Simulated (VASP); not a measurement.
Data:

```
K2S
1.0
    0.00000     3.60989     3.60989
    3.60989     0.00000     3.60989
    3.60989     3.60989     0.00000
K S
2 1
Direct
  0.25000   0.25000   0.25000
  0.75000   0.75000   0.75000
  0.00000   0.00000   0.00000
```

Computed with rev-vdW-DF2, VASP's PBE PAW potentials (set 64) (plane waves; VASP). Run with 520 eV cut-off, 5×5×5 Γ-centred mesh, Gaussian smearing of 0.050 eV, potentials K_sv S.

Question: Give the stress tensor in GPa (positive for a compressed cell).

Answer: 
```
1.50  0.00  0.00
0.00  1.50  0.00
0.00  0.00  1.50
```
The pressure is its mean diagonal, 1.50 GPa.

The compound is K2S in the antifluorite structure. This cell is one point of a volume scan, at 0.94 of the reference volume.
